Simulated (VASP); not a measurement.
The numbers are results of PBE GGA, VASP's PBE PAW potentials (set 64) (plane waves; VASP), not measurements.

Input for VASP

### POSCAR
```
TaC
1
    0.0000000000     2.2746000000     2.2746000000
    2.2746000000     0.0000000000     2.2746000000
    2.2746000000     2.2746000000     0.0000000000
Ta C
1 1
Direct
 -0.0153873208   0.0153873208   0.0373692078
  0.5000000000   0.5000000000   0.5000000000
```

INCAR:
```
! general
SYSTEM  = TaC
PREC    = Accurate
ENCUT   = 520
LREAL   = F
LASPH   = T

! electronic loop
EDIFF   = 1E-6
NELM    = 100
ALGO    = Normal
LMAXMIX = 6

! smearing
ISMEAR  = 1
SIGMA   = 0.1

! functional
GGA     = PE

! ions
IBRION  = 2
NSW     = 40
ISIF    = 2
EDIFFG  = -0.01

! output
LWAVE   = F
LCHARG  = F
```

**KPOINTS**
```
Automatic mesh
0
Gamma
10 10 10
0 0 0
```

POTCAR, in this order: Ta_pv C (PBE.64 set). Program: vasp_std.

The run wrote:

OSZICAR:
```
       N       E                     dE             d eps       ncg     rms          rms(c)
DAV:   1     0.740452938957E+02    0.74045E+02   -0.81487E+03  6204   0.133E+03
DAV:   2    -0.221695048370E+02   -0.96215E+02   -0.92310E+02  7082   0.312E+02
DAV:   3    -0.255300533327E+02   -0.33605E+01   -0.32812E+01  7943   0.512E+01
DAV:   4    -0.255799632176E+02   -0.49910E-01   -0.49664E-01  7382   0.589E+00
DAV:   5    -0.255808374902E+02   -0.87427E-03   -0.87368E-03  8133   0.628E-01    0.227E+01
DAV:   6    -0.221742532740E+02    0.34066E+01   -0.17443E+01  6878   0.319E+01    0.840E+00
DAV:   7    -0.221052646311E+02    0.68989E-01   -0.39647E-01  7374   0.549E+00    0.528E+00
DAV:   8    -0.220808359838E+02    0.24429E-01   -0.93296E-02  6891   0.286E+00    0.452E-01
DAV:   9    -0.220788054339E+02    0.20305E-02   -0.17422E-02  7184   0.838E-01    0.210E-01
DAV:  10    -0.220784758056E+02    0.32963E-03   -0.22778E-03  7096   0.423E-01    0.297E-02
DAV:  11    -0.220784683225E+02    0.74831E-05   -0.65755E-05  7543   0.899E-02    0.190E-02
DAV:  12    -0.220784655899E+02    0.27326E-05   -0.10231E-05  7168   0.318E-02    0.848E-03
DAV:  13    -0.220784653307E+02    0.25919E-06   -0.51059E-07  3675   0.875E-03
   1 F= -.22078465E+02 E0= -.22078651E+02  d E =-.220785E+02
       N       E                     dE             d eps       ncg     rms          rms(c)
DAV:   1    -0.220542677500E+02    0.24198E-01   -0.23146E+01  6219   0.549E+01    0.789E-01
DAV:   2    -0.221668426342E+02   -0.11257E+00   -0.12705E+00  6671   0.124E+01    0.444E-01
DAV:   3    -0.221641904691E+02    0.26522E-02   -0.14755E-02  7941   0.135E+00    0.245E-01
DAV:   4    -0.221636354986E+02    0.55497E-03   -0.34816E-03  7959   0.500E-01    0.794E-02
DAV:   5    -0.221636715242E+02   -0.36026E-04   -0.43629E-04  7206   0.174E-01    0.365E-02
DAV:   6    -0.221636748225E+02   -0.32983E-05   -0.90087E-06  7542   0.337E-02    0.125E-02
DAV:   7    -0.221636752241E+02   -0.40165E-06   -0.96902E-07  4010   0.107E-02
   2 F= -.22163675E+02 E0= -.22163823E+02  d E =-.852099E-01
       N       E                     dE             d eps       ncg     rms          rms(c)
DAV:   1    -0.221636667501E+02    0.80724E-05   -0.99271E-03  6276   0.113E+00    0.154E-02
DAV:   2    -0.221637124271E+02   -0.45677E-04   -0.51810E-04  6661   0.252E-01    0.770E-03
DAV:   3    -0.221637113405E+02    0.10867E-05   -0.60791E-06  8007   0.259E-02    0.347E-03
DAV:   4    -0.221637111879E+02    0.15263E-06   -0.13003E-06  5379   0.933E-03
   3 F= -.22163711E+02 E0= -.22163859E+02  d E =-.852459E-01
       N       E                     dE             d eps       ncg     rms          rms(c)
DAV:   1    -0.221637024587E+02    0.88818E-05   -0.11766E-02  6246   0.123E+00    0.167E-02
DAV:   2    -0.221637570821E+02   -0.54623E-04   -0.61900E-04  6603   0.275E-01    0.840E-03
DAV:   3    -0.221637558714E+02    0.12107E-05   -0.79506E-06  7979   0.283E-02    0.378E-03
DAV:   4    -0.221637556749E+02    0.19646E-06   -0.15675E-06  5824   0.102E-02
   4 F= -.22163756E+02 E0= -.22163903E+02  d E =-.444871E-04
```

**OUTCAR**
```
------------------------ aborting loop because EDIFF is reached ----------------------------------------
  FORCE on cell =-STRESS in cart. coord.  units (eV):
  Direction    XX          YY          ZZ          XY          YZ          ZX
  --------------------------------------------------------------------------------------
  Total       -2.0430027     -2.0429676     -2.0430086      0.0000749      0.0000000      0.0000000
  in kB     -139.0703086   -139.0679189   -139.0707094      0.0050972      0.0000000      0.0000000
  external PRESSURE =    -139.0696456 kB  Pullay stress =       0.0000000 kB
  volume of cell :       23.54
      direct lattice vectors                 reciprocal lattice vectors
     0.000000000  2.274600000  2.274600000    -0.219818869  0.219818869  0.219818869
     2.274600000  0.000000000  2.274600000     0.219818869 -0.219818869  0.219818869
     2.274600000  2.274600000  0.000000000     0.219818869  0.219818869 -0.219818869
  FREE ENERGIE OF THE ION-ELECTRON SYSTEM (eV)
  ---------------------------------------------------
  free  energy   TOTEN  =       -22.1637556749 eV

  energy  without entropy=      -22.1641980345  energy(sigma->0) =      -22.16390313

 reached required accuracy - stopping structural energy minimisation
```
(Selected blocks of OUTCAR.)

### CONTCAR
```
TaC
   1.00000000000000
     0.0000000000000000    2.2746000000000000    2.2746000000000000
     2.2746000000000000    0.0000000000000000    2.2746000000000000
     2.2746000000000000    2.2746000000000000    0.0000000000000000
  Ta              C
     1     1
Direct
     0.9923253293655133    0.0076746706344867    0.0186932167565668
     0.4922873498344846    0.5077126501655155    0.5186759910434308
```

OUTCAR:
```
 val. band max:        7.6939320604   @ k =   0.2000   0.0000   0.0000

 cond. band min:       7.8699422580   @ k =  -0.4000   0.3000   0.0000


 Fermi energy:         7.6992405660

 k-point     1 :       0.0000    0.0000    0.0000
  band No.  band energies     occupation
      1     -27.4801      2.00000
      2     -27.4801      2.00000
      3     -27.4801      2.00000
      4      -6.6083      2.00000
      5       6.5469      2.00000
      6       6.5469      2.00000
      7       6.5469      2.00000
      8       7.3275      2.00000
      9       7.3275      2.00000
     10       7.3275      2.00000
     11       8.3554     -0.00000

 k-point     2 :       0.1000    0.0000    0.0000
  band No.  band energies     occupation
      1     -27.5363      2.00000
      2     -27.4860      2.00000
      3     -27.4860      2.00000
      4      -6.3526      2.00000
      5       5.3856      2.00000
      6       5.8104      2.00000
      7       5.8104      2.00000
      8       7.0465      2.00000
      9       7.0465      2.00000
     10       7.9089     -0.01155
     11       9.8876      0.00000

 k-point     3 :       0.0000    0.0000    0.1000
  band No.  band energies     occupation
      1     -27.5363      2.00000
      2     -27.4860      2.00000
      3     -27.4860      2.00000
      4      -6.3526      2.00000
      5       5.3856      2.00000
      6       5.8104      2.00000
      7       5.8104      2.00000
      8       7.0465      2.00000
      9       7.0465      2.00000
     10       7.9089     -0.01155
     11       9.8876      0.00000

 k-point     4 :       0.2000    0.0000    0.0000
  band No.  band energies     occupation
      1     -27.6804      2.00000
      2     -27.5014      2.00000
      3     -27.5014      2.00000
      4      -5.6308      2.00000
      5       3.6438      2.00000
      6       4.4779      2.00000
      7       4.4779      2.00000
      8       7.6939      1.08971
      9       7.6939      1.08971
...
```

Unless said otherwise, spin-orbit coupling is left out, though it shifts the bands of the heavy elements here.

The compound is TaC in the rock salt structure. In the starting cell atoms are displaced from their ideal sites. This run relaxes the ions in a fixed cell. Symmetry was kept, so distortions that lower it aren't found. The electron count is odd and the run is not spin-polarised, which forces a metal.
